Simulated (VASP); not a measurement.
# TiRhO3 (Pm-3m) in VASP: single point with r2SCAN

Aim: the single point of TiRhO3 with r2SCAN.

All numbers are computed with VASP 6.6.1; they aren't measurements. Logs are shortened: lines on timing, memory, paths and dates and some standing lists are left out, and cuts for length are marked.

### Step 1. The cell of the first run

The structure is cubic, space group Pm-3m (No. 221). The conventional cell has a = 3.565 Å, b = 3.565 Å, c = 3.565 Å, α = 90.00°, β = 90.00°, γ = 90.00°. Rh (site symmetry m-3m) has 12 O at 2.52 Å and 8 Ti at 3.09 Å within 3.3 Å. Within 2.4 Å of Ti (site symmetry m-3m) lie 6 O at 1.78 Å. O (site symmetry 4/mmm) has 2 Ti at 1.78 Å within 2.4 Å.

### Step 2. Single point, r2SCAN

The input, POSCAR:

```
TiRhO3
1.0
    3.5651810000      0.0000000000      0.0000000000
    0.0000000000      3.5651810000      0.0000000000
    0.0000000000      0.0000000000      3.5651810000
Rh Ti O
1 1 3
Direct
    0.0000000000      0.0000000000      0.0000000000
    0.5000000000      0.5000000000      0.5000000000
    0.0000000000      0.5000000000      0.5000000000
    0.5000000000      0.0000000000      0.5000000000
    0.5000000000      0.5000000000      0.0000000000
```

The input, INCAR.step1:

```
SYSTEM = TiRhO3
ALGO = Normal ; EDIFF = 1E-5
ENCUT = 660 ; GGA = PE
GGA_COMPAT = .False. ; ISMEAR = -1
LASPH = .True. ; LCHARG = .False.
LREAL = .False. ; LWAVE = .True.
NBANDS = 30 ; NELM = 120
PREC = Accurate ; SIGMA = 0.0107
```

The input, INCAR.step2:

```
SYSTEM = TiRhO3
ALGO = Normal ; EDIFF = 1E-6
ENCUT = 660 ; GGA_COMPAT = .False.
ISIF = 2 ; ISMEAR = -1
ISTART = 1 ; LASPH = .True.
LCHARG = .False. ; LMIXTAU = .True.
LREAL = .False. ; LWAVE = .False.
METAGGA = R2SCAN ; NBANDS = 30
NELM = 120 ; PREC = Accurate
SIGMA = 0.0107
```

The input, KPOINTS:

```
k-points
0
Gamma
  9 9 9
  0 0 0
```

Potentials or basis: VASP PAW PBE potentials, release 64 (Rh_pv, Ti_sv, O).

On the command line:

```bash
> cat potpaw_PBE.64/Rh_pv/POTCAR potpaw_PBE.64/Ti_sv/POTCAR potpaw_PBE.64/O/POTCAR > POTCAR
> cp INCAR.step1 INCAR
> mpirun -np 1 vasp_std > vasp.out
> cp INCAR.step2 INCAR
> mpirun -np 1 vasp_std > vasp.out
```

OUTCAR:

```text
SYSTEM = TiRhO3
   EDIFF = 1E-6
   ENCUT = 660
   ISIF = 2
   ISMEAR = -1
   ISTART = 1
   LASPH = .True.
   LREAL = .False.
   METAGGA = R2SCAN
   NELM = 120
   PREC = Accurate

 ion  position               nearest neighbor table
   1  0.000  0.000  0.000-   3 2.52   4 2.52   5 2.52   3 2.52   4 2.52   3 2.52   5 2.52   3 2.52
                             4 2.52   5 2.52   4 2.52   5 2.52   2 3.09   2 3.09   2 3.09   2 3.09
   2  0.500  0.500  0.500-   3 1.78   4 1.78   5 1.78   5 1.78   4 1.78   3 1.78   1 3.09   1 3.09
                             1 3.09   1 3.09   1 3.09   1 3.09   1 3.09   1 3.09
   3  0.000  0.500  0.500-   2 1.78   2 1.78   1 2.52   1 2.52   1 2.52   1 2.52
   4  0.500  0.000  0.500-   2 1.78   2 1.78   1 2.52   1 2.52   1 2.52   1 2.52
   5  0.500  0.500  0.000-   2 1.78   2 1.78   1 2.52   1 2.52   1 2.52   1 2.52

  LATTYP: Found a simple cubic cell.
 ALAT       =     3.5651810000

  Lattice vectors:

 A1 = (   3.5651810000,   0.0000000000,   0.0000000000)
 A2 = (   0.0000000000,   3.5651810000,   0.0000000000)
 A3 = (   0.0000000000,   0.0000000000,   3.5651810000)

Analysis of symmetry for initial positions (statically):
=====================================================================
 Subroutine PRICEL returns:
 Original cell was already a primitive cell.

 Routine SETGRP: Setting up the symmetry group for a
 simple cubic supercell.

 Subroutine GETGRP returns: Found 48 space group operations
 (whereof 48 operations were pure point group operations)
 out of a pool of 48 trial point group operations.

The static configuration has the point symmetry O_h .

Analysis of symmetry for dynamics (positions and initial velocities):
=====================================================================
 Subroutine PRICEL returns:
 Original cell was already a primitive cell.

 Routine SETGRP: Setting up the symmetry group for a
 simple cubic supercell.

 Subroutine GETGRP returns: Found 48 space group operations
 (whereof 48 operations were pure point group operations)
 out of a pool of 48 trial point group operations.

The dynamic configuration has the point symmetry O_h .

 Subroutine INISYM returns: Found 48 space group operations
 (whereof 48 operations are pure point group operations),
 and found     1 'primitive' translations

[... 99 lines left out ...]
   NELM   =    120;   NELMIN=  2; NELMDL=  0     # of ELM steps
   EDIFF  = 0.1E-05   stopping-criterion for ELM
   LREAL  =      F    real-space projection
   EDIFFG = 0.1E-04   stopping-criterion for IOM
   NSW    =      0    number of steps for IOM
   IBRION =     -1    ionic relax: 0-MD 1-quasi-New 2-CG
   NFREE  =      0    steps in history (QN), initial steepest desc. (CG)
   ISIF   =      2    stress and relaxation
   ISYM   =      2    0-nonsym 1-usesym 2-fastsym
   POTIM  = 0.5000    time-step for ionic-motion
   TEBEG  =    0.0;   TEEND  =   0.0 temperature during run
   PSTRESS=    0.0 pullay stress
   NELECT =      45.0000    total number of electrons
   NUPDOWN=      -1.0000    fix difference up-down
   EMIN   =  10.00;   EMAX   =-10.00  energy-range for DOS
   EFERMI =   0.00;   METHOD = LEGACY
   ISMEAR =    -1;   SIGMA  =   0.01  broadening in eV -4-tet -1-fermi 0-gaus
   EFERMI_NEDOS =   21; number of points for ismear=-14 and -15
   IALGO  =     38    algorithm
   IMIX   =      4    mixing-type and parameters
     AMIX     =   0.40;   BMIX     =  1.00
     AMIX_MAG =   1.60;   BMIX_MAG =  1.00
  volume/ion in A,a.u.               =       9.06        61.16
  Fermi-wavevector in a.u.,A,eV,Ry     =   1.633293  3.086476 36.295525  2.667646
  Thomas-Fermi vector in A             =   2.725122
   LORBIT       =      0    0 simple, 1 ext, 2 COOP (PROOUT), +10 PAW based schemes
   METAGGA = R2SCAN    functional components
   LHFCALC =     F    Hartree Fock is set to
   AEXX    =    0.0000 exact exchange contribution
   IVDW    =     0    specifies the selected vdW correction
   LEPSILON=     F    determine dielectric tensor
   LRPA    =     F    only Hartree local field effects (RPA)
 non-spin polarized calculation
  energy-cutoff  :      660.00
  volume of cell :       45.32
 maximum number of plane-waves:      1771
 NGX is ok and might be reduce to    30
   NGX = 15   NGY = 15   NGZ = 15

 number of electron      45.0000015 magnetization

 Free energy of the ion-electron system (eV)
  ---------------------------------------------------
  ext. energy  EPLUGINS =         0.00000000
  ---------------------------------------------------
  free energy    TOTEN  =       -60.45037156 eV

  energy without entropy =      -60.44825614  energy(sigma->0) =      -60.44931385

 E-fermi :   8.8668     XC(G=0): -13.9026

 val. band max:        8.8509160612   @ k =   0.3333   0.1111   0.1111
 cond. band min:       8.8724407003   @ k =   0.4444   0.4444   0.2222
 fundamental gap:      0.0215246391
 Fermi energy:         8.8668305129

 k-point     1 :       0.0000    0.0000    0.0000
  band No.  band energies     occupation
      1     -50.0607      2.00000
      2     -38.5385      2.00000
      3     -38.5385      2.00000
      4     -38.5385      2.00000
      5     -25.5193      2.00000
      6     -25.5192      2.00000
[... 781 lines left out ...]
     29      16.4110      0.00000
     30      19.1739      0.00000

 [... further k-points ...]

------------------------ aborting loop because EDIFF is reached ----------------------------------------

  FORCE on cell =-STRESS in cart. coord.  units (eV):
  Direction    XX          YY          ZZ          XY          YZ          ZX
  --------------------------------------------------------------------------------------
  -------------------------------------------------------------------------------------
  Total       18.7595333     18.7595333     18.7595333     -0.0000000     -0.0000000      0.0000000
  in kB      663.2661931    663.2661931    663.2661931     -0.0000000     -0.0000000      0.0000000
  external PRESSURE =     663.2661931 kB  Pullay stress =       0.0000000 kB

 VOLUME and BASIS-vectors are now :
 -----------------------------------------------------------------------------
  energy-cutoff  :      660.00
  volume of cell :       45.32
      direct lattice vectors                 reciprocal lattice vectors
     3.565181000  0.000000000  0.000000000     0.280490668  0.000000000  0.000000000
     0.000000000  3.565181000  0.000000000     0.000000000  0.280490668  0.000000000
     0.000000000  0.000000000  3.565181000     0.000000000  0.000000000  0.280490668

 POSITION                                       TOTAL-FORCE (eV/Angst)
 -----------------------------------------------------------------------------------
      0.00000      0.00000      0.00000         0.000000      0.000000      0.000000
      1.78259      1.78259      1.78259         0.000000      0.000000      0.000000
      0.00000      1.78259      1.78259         0.000000      0.000000      0.000000
      1.78259      0.00000      1.78259         0.000000      0.000000      0.000000
      1.78259      1.78259      0.00000         0.000000      0.000000      0.000000
 -----------------------------------------------------------------------------------
    total drift:                                0.000000      0.000000     -0.000000

  FREE ENERGIE OF THE ION-ELECTRON SYSTEM (eV)
  ---------------------------------------------------
  free  energy   TOTEN  =       -60.4503715567 eV

  energy  without entropy=      -60.4482561398  energy(sigma->0) =      -60.44931385
```

Wall time 3.2 min (1 thread of Intel Xeon (Emerald Rapids), shared host); peak memory 0.22 GiB.

Results:

```
Free energy            : -60.4504 eV
Pressure               : 66.3 GPa
Band gap on the k mesh : zero (an odd number of electrons rules out a gap without spin polarisation)
```

Caveat: the cell stands under pressure; the PAW data sets were made with another functional, which shifts forces and pressure a little; an odd number of electrons without spin polarisation forces a metal; a magnetic or distorted state may lie lower; semilocal functionals often make such compounds metallic where correlation or magnetic order opens a gap, which also shifts bond lengths.

The gap in the log of VASP goes by the Fermi energy; the results here count the filled bands.